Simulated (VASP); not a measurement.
VASP input:

INCAR:
```
SYSTEM = Tb
PREC = Accurate
ENCUT = 400
EDIFF = 1E-6
NELM = 100
ALGO = Normal
LREAL = .FALSE.
LASPH = .TRUE.
ISMEAR = 1
SIGMA = 0.1
GGA = PE
LMAXMIX = 6
LWAVE = .FALSE.
LCHARG = .FALSE.
ISIF = 2
IBRION = 2
NSW = 40
EDIFFG = -0.01
```

KPOINTS:
```
Automatic mesh
0
Gamma
9 9 5
0 0 0
```

### POSCAR
```
Tb
1
    1.8000000000    -3.1176910000     0.0000000000
    1.8000000000     3.1176910000     0.0000000000
    0.0000000000     0.0000000000     5.6900000000
Tb
2
Selective dynamics
Direct
  0.3586475784   0.7080190882   0.2500000000 F F F
  0.6666670000   0.3333330000   0.7500000000 F F F
```

POTCAR, in this order: Tb_3 (PBE.64 set). Program: vasp_std.

What VASP printed:

standard output:
```
 POSCAR found type information on POSCAR Tb
 POSCAR found :  1 types and       2 ions
 Reading from existing POTCAR
 Reading from existing POTCAR
 LDA part: xc-table for (Slater+PW92), standard interpolation
 POSCAR, INCAR and KPOINTS ok, starting setup
 WAVECAR not read
 entering main loop
       N       E                     dE             d eps       ncg     rms          rms(c)
DAV:   1     0.367208168601E+02    0.36721E+02   -0.78344E+03  3198   0.101E+03
DAV:   2    -0.726224795765E+01   -0.43983E+02   -0.42899E+02  3458   0.226E+02
DAV:   3    -0.905557325492E+01   -0.17933E+01   -0.16921E+01  4377   0.281E+01
DAV:   4    -0.909302164528E+01   -0.37448E-01   -0.37132E-01  3671   0.416E+00
DAV:   5    -0.909398793132E+01   -0.96629E-03   -0.96483E-03  4618   0.531E-01    0.232E+01
DAV:   6    -0.909652040563E+01   -0.25325E-02   -0.20902E-02  3829   0.122E+00    0.139E+01
DAV:   7    -0.910549321204E+01   -0.89728E-02   -0.38584E-02  3867   0.167E+00    0.222E-01
DAV:   8    -0.910518294234E+01    0.31027E-03   -0.21030E-03  3788   0.372E-01    0.592E-02
DAV:   9    -0.910518944780E+01   -0.65055E-05   -0.20308E-04  3888   0.112E-01    0.314E-02
DAV:  10    -0.910518329633E+01    0.61515E-05   -0.31561E-05  3813   0.416E-02    0.397E-02
DAV:  11    -0.910518424051E+01   -0.94418E-06   -0.43030E-06  3643   0.156E-02
   1 F= -.91051842E+01 E0= -.91058967E+01  d E =-.910518E+01
 curvature:   0.00 expect dE= 0.000E+00 dE for cont linesearch  0.000E+00
 trial: gam= 0.00000 g(F)=  0.000E+00 g(S)=  0.000E+00 ort = 0.000E+00 (trialstep = 0.100E+01)
 search vector abs. value=  0.100E-09
 reached required accuracy - stopping structural energy minimisation
```

File OUTCAR:
```
------------------------ aborting loop because EDIFF is reached ----------------------------------------
  FORCE on cell =-STRESS in cart. coord.  units (eV):
  Direction    XX          YY          ZZ          XY          YZ          ZX
  --------------------------------------------------------------------------------------
  Total        0.2249549      0.0898735      0.1456444      0.1606720      0.0000000      0.0000000
  in kB        5.6436253      2.2547294      3.6538985      4.0309097      0.0000000      0.0000000
  external PRESSURE =       3.8507511 kB  Pullay stress =       0.0000000 kB
  volume of cell :       63.86
      direct lattice vectors                 reciprocal lattice vectors
     1.800000000 -3.117691000  0.000000000     0.277777778 -0.160375098  0.000000000
     1.800000000  3.117691000  0.000000000     0.277777778  0.160375098  0.000000000
     0.000000000  0.000000000  5.690000000     0.000000000  0.000000000  0.175746924
 POSITION                                       TOTAL-FORCE (eV/Angst)
 -----------------------------------------------------------------------------------
      1.92000      1.08923      1.42250        -0.174901     -0.078391      0.000000
      1.80000     -1.03923      4.26750         0.174901      0.078391     -0.000000
 -----------------------------------------------------------------------------------
    total drift:                                0.000002     -0.000004      0.000000
  FREE ENERGIE OF THE ION-ELECTRON SYSTEM (eV)
  ---------------------------------------------------
  free  energy   TOTEN  =        -9.1051842405 eV

  energy  without entropy=       -9.1073215539  energy(sigma->0) =       -9.10589668

 reached required accuracy - stopping structural energy minimisation
```
(Selected blocks of OUTCAR.)

Problem. The run ends quietly. Is anything wrong with it?

Solution. The cause: selective dynamics freezes every atom. The run ends without an error. Against the sound run, the energy per atom (σ→0) goes up by 0.007 eV/atom; the pressure rises by 0.03 GPa; the largest force rises by 0.186 eV/Å. To mend it, correct POSCAR.
File POSCAR:
```
Tb
1
    1.8000000000    -3.1176910000     0.0000000000
    1.8000000000     3.1176910000     0.0000000000
    0.0000000000     0.0000000000     5.6900000000
Tb
2
Direct
  0.3586475784   0.7080190882   0.2500000000
  0.6666670000   0.3333330000   0.7500000000
```
The mended run (PBE GGA, plane waves, VASP's PBE PAW potentials (set 64)) converges, and its OSZICAR ends with
```
   5 F= -.91178676E+01 E0= -.91194472E+01  d E =-.126834E-01
```

The compound is Tb in the hcp structure. The cell was not relaxed at this level, atoms are displaced from their ideal sites. The 4f electrons are frozen in the core of the lanthanide potential, so 4f levels, which can set the real gap, and their magnetism are missing.
